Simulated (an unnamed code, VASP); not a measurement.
# NaCa2H2 in VASP and in the unnamed code

```
CELL_PARAMETERS angstrom
4.63121 0.00000 0.00000
-2.31561 4.01075 0.00000
0.00000 0.00000 3.70550
ATOMIC_POSITIONS crystal
Na 0.00000 0.00000 0.64830
Ca 0.33333 0.66667 0.04673
Ca 0.66667 0.33333 0.04673
H 0.33333 0.66667 0.62114
H 0.66667 0.33333 0.62114
```

Alike in both runs: task relaxation of cell and atoms; functional PBE; k mesh 6 × 6 × 6; occupations gaussian, width 0.1 eV; no spin polarisation.

|  | VASP | unnamed code |
| --- | --- | --- |
| version | VASP 6.6.1 | unnamed code |
| potentials or method | VASP PAW PBE potentials, release 64 (Na_pv, Ca_sv, H) | scalar-relativistic, plane waves, PAW |
| plane-wave cutoff (eV) | 600 | 420 |
| valence electrons in the cell | 29 | 31 |

The unnamed code gave:

```
gap on the k mesh at the Fermi level, each at its own relaxed structure (eV) : none
relaxed volume (Å³/atom)                                                     : 30.20
relaxed cell length with the largest relative difference (Å)                 : 6.444
energy change over the relaxation (meV/atom)                                 : -986
```

Problem. Estimate VASP's values.

Solution. gap on the k mesh at the Fermi level, each at its own relaxed structure (eV): none; relaxed volume (Å³/atom): 29.66; relaxed cell length with the largest relative difference (Å): 6.380; energy change over the relaxation (meV/atom): -978.

A gap of «none» marks a metal or a gap that the smearing closes. The two sets of potentials don't hold the same shells in valence.

Caveats: the volume moved by over 15 % (VASP).

Run times:

|  | VASP | unnamed code |
| --- | --- | --- |
| wall time | not given | 134 s |
| run on | 1 core | 1 thread |
| processor | Intel Xeon 6975P-C (Granite Rapids) | Intel Xeon at 2.5 GHz (Skylake/Cascade Lake) |
| launch command | `mpirun -np 1 vasp_std > vasp.out` | `dft run input.yaml --threads 1 --pin off --max-ram 2560MiB --backend cpu --events-out ev --progress --plain --runs-dir out` |

Each run was timed once on a shared host, so it is rough. The unnamed code's time covers its whole relaxation, of 12 steps. The unnamed code was a development build.
